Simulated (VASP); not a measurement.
# LaMg2: accuracy against cost in the smearing and speed settings

How sensitive are energy and pressure of LaMg2 to the smearing and speed settings? The series runs use r2SCAN. The smearing tried: ISMEAR = 0, SIGMA = 0.01; ISMEAR = 0, SIGMA = 0.05; ISMEAR = 0, SIGMA = 0.1; ISMEAR = 0, SIGMA = 0.2; ISMEAR = 0, SIGMA = 0.5; ISMEAR = 1, SIGMA = 0.01; ISMEAR = 1, SIGMA = 0.05; ISMEAR = 1, SIGMA = 0.1; ISMEAR = 1, SIGMA = 0.2; ISMEAR = 1, SIGMA = 0.5; ISMEAR = -5. The speed settings tried: KPAR = 1, NCORE = 1; KPAR = 1, NCORE = 2; KPAR = 1, NCORE = 8; KPAR = 2, NCORE = 1; KPAR = 2, NCORE = 4; KPAR = 8, NCORE = 1; LREAL = Auto; NSIM = 1; NSIM = 8; ALGO = Fast; ISYM = 0; PREC = Normal; LPLANE = .FALSE.. The start is a cell from a database of measured crystal structures.

Program: VASP 6.6.1. Level of theory: r2SCAN; plane waves and PAW (La, Mg). Results are calculated unless marked as measured.

This is a report of a sequence of runs, with most program output left out.

## (1) The starting structure

It takes space group Fd-3m (No. 227, cubic). The conventional cell has a = 8.810 Å, b = 8.810 Å, c = 8.810 Å, α = 90.00°, β = 90.00°, γ = 90.00°. Nearest to La lie 12 Mg at 3.65 Å and 4 La at 3.81 Å. Nearest to Mg lie 6 Mg at 3.11 Å and 6 La at 3.65 Å. Farther neighbours are not listed.

As a file:

```cif
data_structure
_symmetry_space_group_name_H-M 'Fd-3m:1'
_symmetry_Int_Tables_number 227
_cell_length_a 8.8100
_cell_length_b 8.8100
_cell_length_c 8.8100
_cell_angle_alpha 90.000
_cell_angle_beta 90.000
_cell_angle_gamma 90.000
_cell_volume 683.80
loop_
_atom_site_label
_atom_site_type_symbol
_atom_site_symmetry_multiplicity
_atom_site_Wyckoff_symbol
_atom_site_fract_x
_atom_site_fract_y
_atom_site_fract_z
_atom_site_occupancy
La1 La 8 a 0.25000 0.25000 0.25000 1
Mg1 Mg 16 d 0.12500 0.62500 0.12500 1
```

## (2) Smearing: ISMEAR = 0, SIGMA = 0.01

Smearing steadies the sum over the Fermi surface at the price of an entropy term. r2SCAN adds the kinetic-energy density, costs more than a GGA and is run with LASPH.

File INCAR:

```
SYSTEM = LaMg2
PREC = Accurate
ENCUT = 400
EDIFF = 1E-06
NELM = 100
ISMEAR = 0
SIGMA = 0.01
LREAL = .FALSE.
ALGO = Normal
METAGGA = R2SCAN
LASPH = .TRUE.
NBANDS = 21
LORBIT = 11
LWAVE = .FALSE.
LCHARG = .FALSE.
KPAR = 8
ISIF = 2
```

File POSCAR:

```
LaMg2
1.0
    0.0000000000      4.4050000000      4.4050000000
    4.4050000000      0.0000000000      4.4050000000
    4.4050000000      4.4050000000      0.0000000000
La Mg
2 4
Direct
    0.7500000000      0.7500000000      0.7500000000
    0.5000000000      0.5000000000      0.5000000000
    0.1250000000      0.1250000000      0.1250000000
    0.6250000000      0.1250000000      0.1250000000
    0.1250000000      0.1250000000      0.6250000000
    0.1250000000      0.6250000000      0.1250000000
```

File KPOINTS:

```
Automatic mesh
0
Gamma
5 5 5
0 0 0
```

The projector-augmented-wave data sets are La and Mg (PBE family, release 64).

On the command line:

```console
$ mpirun -np 8 vasp_std
```

Wall time 60 s (8 MPI ranks of Intel Xeon Platinum 8488C (Sapphire Rapids), shared host); peak memory 2.4 GiB.

The k-mesh is coarse for a metal. The PAW data sets were made with PBE, which is usual practice but a small mismatch for other functionals.

Numbers from this step:

* SCF cycles: 15
* electrons: 30
* bands: 21
* irreducible k-points: 10
* symmetry operations: 48
* free energy (TOTEN): -77.0303 eV
* energy at zero smearing: -77.0300 eV
* Fermi energy: 4.690 eV
* pressure: -0.4003 GPa
* metallic: yes

The series starts at -12.8383 eV an atom and -0.40 GPa, after 15 cycles in 60 s. The entropy term T·S comes to 0.09 meV an atom in size.

## (3) Smearing: ISMEAR = 0, SIGMA = 0.05

Edit INCAR of step 2 so:

```diff
@@ -6,3 +6,3 @@
 ISMEAR = 0
-SIGMA = 0.01
+SIGMA = 0.05
 LREAL = .FALSE.
```

POSCAR is that of step 2.

KPOINTS is that of step 2.

On the command line:

```console
$ mpirun -np 8 vasp_std
```

It took 63 s on 8 MPI ranks; peak memory 2.4 GiB; 8.2 min of CPU time.

Against the run before the energy at zero width moves by -0.17 meV an atom while the pressure stays within 0.01 GPa, after 15 cycles in 63 s. The entropy term T·S comes to 0.45 meV an atom in size.

## (4) Smearing: ISMEAR = 0, SIGMA = 0.1

Edit INCAR of step 3 so:

```diff
@@ -6,3 +6,3 @@
 ISMEAR = 0
-SIGMA = 0.05
+SIGMA = 0.1
 LREAL = .FALSE.
```

POSCAR is that of step 3.

KPOINTS is that of step 3.

On the command line:

```console
$ mpirun -np 8 vasp_std
```

It took 58 s on 8 MPI ranks; peak memory 2.5 GiB; 7.5 min of CPU time.

Against the run before the energy at zero width moves by +0.11 meV an atom while the pressure stays within 0.01 GPa, after 15 cycles in 58 s. The entropy term T·S comes to 1.90 meV an atom in size.

## (5) Smearing: ISMEAR = 0, SIGMA = 0.2

Edit INCAR of step 4 so:

```diff
@@ -6,3 +6,3 @@
 ISMEAR = 0
-SIGMA = 0.1
+SIGMA = 0.2
 LREAL = .FALSE.
```

POSCAR is that of step 4.

KPOINTS is that of step 4.

On the command line:

```console
$ mpirun -np 8 vasp_std
```

The job ended after 59 s (8 MPI ranks; peak memory 2.5 GiB; 7.7 min of CPU time).

Against the run before the energy at zero width moves by +1.54 meV an atom and the pressure by +0.03 GPa, after 16 cycles in 59 s. The entropy term T·S comes to 13.29 meV an atom in size.

## (6) Smearing: ISMEAR = 0, SIGMA = 0.5

Edit INCAR of step 5 so:

```diff
@@ -6,3 +6,3 @@
 ISMEAR = 0
-SIGMA = 0.2
+SIGMA = 0.5
 LREAL = .FALSE.
```

POSCAR is that of step 5.

KPOINTS is that of step 5.

On the command line:

```console
$ mpirun -np 8 vasp_std
```

The job ended after 65 s (8 MPI ranks; peak memory 2.4 GiB).

Against the run before the energy at zero width moves by +6.01 meV an atom and the pressure by +0.35 GPa, after 15 cycles in 65 s. The entropy term T·S comes to 113.76 meV an atom in size.

## (7) Smearing: ISMEAR = 1, SIGMA = 0.01

Edit INCAR of step 6 so:

```diff
@@ -5,4 +5,4 @@
 NELM = 100
-ISMEAR = 0
-SIGMA = 0.5
+ISMEAR = 1
+SIGMA = 0.01
 LREAL = .FALSE.
```

POSCAR is that of step 6.

KPOINTS is that of step 6.

On the command line:

```console
$ mpirun -np 8 vasp_std
```

The job ended after 51 s (8 MPI ranks; peak memory 2.4 GiB).

Against the first of the series the energy at zero width moves by +0.01 meV an atom while the pressure stays within 0.01 GPa, after 15 cycles in 51 s. The entropy term T·S comes to 0.04 meV an atom in size.

## (8) Smearing: ISMEAR = 1, SIGMA = 0.05

Edit INCAR of step 7 so:

```diff
@@ -6,3 +6,3 @@
 ISMEAR = 1
-SIGMA = 0.01
+SIGMA = 0.05
 LREAL = .FALSE.
```

POSCAR is that of step 7.

KPOINTS is that of step 7.

On the command line:

```console
$ mpirun -np 8 vasp_std
```

Run time: 52 s. Hardware: 8 MPI ranks; peak memory 2.5 GiB.

Against the run before the energy at zero width moves by -0.12 meV an atom while the pressure stays within 0.01 GPa, after 15 cycles in 52 s. The entropy term T·S comes to 0.20 meV an atom in size.

## (9) Smearing: ISMEAR = 1, SIGMA = 0.1

Edit INCAR of step 8 so:

```diff
@@ -6,3 +6,3 @@
 ISMEAR = 1
-SIGMA = 0.05
+SIGMA = 0.1
 LREAL = .FALSE.
```

POSCAR is that of step 8.

KPOINTS is that of step 8.

On the command line:

```console
$ mpirun -np 8 vasp_std
```

Elapsed: 54 s, on 8 MPI ranks; peak memory 2.5 GiB.

Against the run before the energy at zero width moves by -0.27 meV an atom while the pressure stays within 0.01 GPa, after 15 cycles in 54 s. The entropy term T·S comes to 0.97 meV an atom in size.

## (10) Smearing: ISMEAR = 1, SIGMA = 0.2

Edit INCAR of step 9 so:

```diff
@@ -6,3 +6,3 @@
 ISMEAR = 1
-SIGMA = 0.1
+SIGMA = 0.2
 LREAL = .FALSE.
```

POSCAR is that of step 9.

KPOINTS is that of step 9.

On the command line:

```console
$ mpirun -np 8 vasp_std
```

Wall time 60 s (8 MPI ranks); peak memory 2.5 GiB.

Against the run before the energy at zero width moves by +0.57 meV an atom and the pressure by -0.02 GPa, after 15 cycles in 60 s. The entropy term T·S comes to 3.88 meV an atom in size.

## (11) Smearing: ISMEAR = 1, SIGMA = 0.5

Edit INCAR of step 10 so:

```diff
@@ -6,3 +6,3 @@
 ISMEAR = 1
-SIGMA = 0.2
+SIGMA = 0.5
 LREAL = .FALSE.
```

POSCAR is that of step 10.

KPOINTS is that of step 10.

On the command line:

```console
$ mpirun -np 8 vasp_std
```

Run time: 68 s. Hardware: 8 MPI ranks; peak memory 2.5 GiB.

Against the run before the energy at zero width moves by +4.72 meV an atom and the pressure by +0.04 GPa, after 15 cycles in 68 s. The entropy term T·S comes to 8.22 meV an atom in size.

## (12) Smearing: ISMEAR = -5

Edit INCAR of step 11 so:

```diff
@@ -5,4 +5,4 @@
 NELM = 100
-ISMEAR = 1
-SIGMA = 0.5
+ISMEAR = -5
+SIGMA = 0.05
 LREAL = .FALSE.
```

POSCAR is that of step 11.

KPOINTS is that of step 11.

On the command line:

```console
$ mpirun -np 8 vasp_std
```

Elapsed: 75 s, on 8 MPI ranks; peak memory 2.5 GiB; 9.9 min of CPU time.

With tetrahedra the forces and stress of a metal are not exact derivatives of the energy.

Against the first of the series the energy at zero width moves by +3.19 meV an atom and the pressure by -0.03 GPa, after 18 cycles in 75 s.

## (13) The smearing series as a table

This step: convergence of r2SCAN results with the smearing; plane waves and PAW (VASP 6.6.1).

No new run; the numbers come from the runs before.

One cell and one 5×5×5 mesh. Free energy against width, by row:

```
Gaussian width σ (eV)  free energy less that at the narrowest width (meV/atom)
                 0.01                                                        0
                 0.05                                                    -0.35
                  0.1                                                    -0.97
                  0.2                                                    -5.13
                  0.5                                                   -49.35
```

Differences are taken from the run with ISMEAR = 0, SIGMA = 0.01. Results of the series, by row:

```
                 setting     status  energy less the reference (meV/atom)  pressure (GPa)  SCF cycles  wall time (s)
ISMEAR = 0, SIGMA = 0.01  converged                                     0         -0.4003          15             60
ISMEAR = 0, SIGMA = 0.05  converged                               -0.1747         -0.4004          15             63
 ISMEAR = 0, SIGMA = 0.1  converged                               -0.0628         -0.3988          15             58
 ISMEAR = 0, SIGMA = 0.2  converged                                 1.474         -0.3681          16             59
 ISMEAR = 0, SIGMA = 0.5  converged                                 7.485        -0.01921          15             65
ISMEAR = 1, SIGMA = 0.01  converged                               0.01493         -0.4003          15             51
ISMEAR = 1, SIGMA = 0.05  converged                               -0.1077            -0.4          15             52
 ISMEAR = 1, SIGMA = 0.1  converged                               -0.3814         -0.4028          15             54
 ISMEAR = 1, SIGMA = 0.2  converged                                0.1848         -0.4276          15             60
 ISMEAR = 1, SIGMA = 0.5  converged                                 4.901         -0.3892          15             68
             ISMEAR = -5  converged                                 3.189         -0.4344          18             75
```

## (14) Speed settings: KPAR = 1, NCORE = 1

This step: r2SCAN; plane waves and PAW (La, Mg) (VASP 6.6.1).

KPAR splits the ranks over k-points and NCORE shares a band among ranks; these and NSIM or LPLANE change the time, not the physics, while LREAL, PREC, ALGO and ISYM can move both.

Edit INCAR of step 12 so:

```diff
@@ -5,3 +5,3 @@
 NELM = 100
-ISMEAR = -5
+ISMEAR = -1
 SIGMA = 0.05
@@ -15,3 +15,4 @@
 LCHARG = .FALSE.
-KPAR = 8
+KPAR = 1
+NCORE = 1
 ISIF = 2
```

POSCAR is that of step 12.

KPOINTS is that of step 12.

On the command line:

```console
$ mpirun -np 8 vasp_std
```

Run time: 49 s. Hardware: 8 MPI ranks; peak memory 1.3 GiB.

This step gave:

* SCF cycles: 16
* bands: 24
* free energy (TOTEN): -77.0412 eV
* energy at zero smearing: -77.0284 eV
* Fermi energy: 4.676 eV
* pressure: -0.3927 GPa

The series starts at -12.8381 eV an atom and -0.39 GPa, after 16 cycles in 49 s.

## (15) Speed settings: KPAR = 1, NCORE = 2

Edit INCAR of step 14 so:

```diff
@@ -16,3 +16,3 @@
 KPAR = 1
-NCORE = 1
+NCORE = 2
 ISIF = 2
```

POSCAR is that of step 14.

KPOINTS is that of step 14.

On the command line:

```console
$ mpirun -np 8 vasp_std
```

Wall time 43 s (8 MPI ranks); peak memory 1.3 GiB; 5.6 min of CPU time.

Against the first of the series the energy stays within 0.01 meV an atom and the pressure within 0.01 GPa, after 16 cycles in 43 s.

## (16) Speed settings: KPAR = 1, NCORE = 8

Edit INCAR of step 15 so:

```diff
@@ -16,3 +16,3 @@
 KPAR = 1
-NCORE = 2
+NCORE = 8
 ISIF = 2
```

POSCAR is that of step 15.

KPOINTS is that of step 15.

On the command line:

```console
$ mpirun -np 8 vasp_std
```

Run time: 43 s. Hardware: 8 MPI ranks; peak memory 1.2 GiB; 5.6 min of CPU time.

Against the first of the series the energy stays within 0.01 meV an atom and the pressure within 0.01 GPa, after 15 cycles in 43 s.

## (17) Speed settings: KPAR = 2, NCORE = 1

Edit INCAR of step 16 so:

```diff
@@ -15,4 +15,4 @@
 LCHARG = .FALSE.
-KPAR = 1
-NCORE = 8
+KPAR = 2
+NCORE = 1
 ISIF = 2
```

POSCAR is that of step 16.

KPOINTS is that of step 16.

On the command line:

```console
$ mpirun -np 8 vasp_std
```

Wall time 49 s (8 MPI ranks); peak memory 1.6 GiB; 6.4 min of CPU time.

Against the first of the series the energy stays within 0.01 meV an atom and the pressure within 0.01 GPa, after 16 cycles in 49 s.

## (18) Speed settings: KPAR = 2, NCORE = 4

Edit INCAR of step 17 so:

```diff
@@ -16,3 +16,3 @@
 KPAR = 2
-NCORE = 1
+NCORE = 4
 ISIF = 2
```

POSCAR is that of step 17.

KPOINTS is that of step 17.

On the command line:

```console
$ mpirun -np 8 vasp_std
```

Elapsed: 41 s, on 8 MPI ranks; peak memory 1.5 GiB; 5.2 min of CPU time.

Against the first of the series the energy stays within 0.01 meV an atom and the pressure within 0.01 GPa, after 15 cycles in 41 s.

## (19) Speed settings: KPAR = 8, NCORE = 1

Edit INCAR of step 18 so:

```diff
@@ -15,4 +15,4 @@
 LCHARG = .FALSE.
-KPAR = 2
-NCORE = 4
+KPAR = 8
+NCORE = 1
 ISIF = 2
```

POSCAR is that of step 18.

KPOINTS is that of step 18.

On the command line:

```console
$ mpirun -np 8 vasp_std
```

Wall time 65 s (8 MPI ranks); peak memory 2.5 GiB; 8.2 min of CPU time.

Against the first of the series the energy stays within 0.01 meV an atom and the pressure within 0.01 GPa, after 15 cycles in 65 s.

## (20) Speed settings: LREAL = Auto

Edit INCAR of step 19 so:

```diff
@@ -7,3 +7,3 @@
 SIGMA = 0.05
-LREAL = .FALSE.
+LREAL = Auto
 ALGO = Normal
@@ -16,3 +16,2 @@
 KPAR = 8
-NCORE = 1
 ISIF = 2
```

POSCAR is that of step 19.

KPOINTS is that of step 19.

On the command line:

```console
$ mpirun -np 8 vasp_std
```

Run time: 75 s. Hardware: 8 MPI ranks; peak memory 2.5 GiB.

Against the first of the series the energy moves by -0.04 meV an atom while the pressure stays within 0.01 GPa, after 15 cycles in 75 s.

(Continued in part 2 of 2.)

[Lines on the potential files, build, host, timing and source positions are cut from VASP's logs without a mark.]

[Logs are printed without paths, hosts, clocks, repeated set-up lines and the standing remarks that a program may print on its own settings, such as how far it seeks lower states.]

[Hosts, paths, dates, database ids (printed as entryN), source tags and the programs' standing remarks are cut or masked in the printed files.]

[A measured line is paired with the nearest computed mode of its activity, which favours agreement.]

[In band tables of VASP the shares of atoms and orbitals are scaled to a sum of 1 inside the atoms' spheres.]
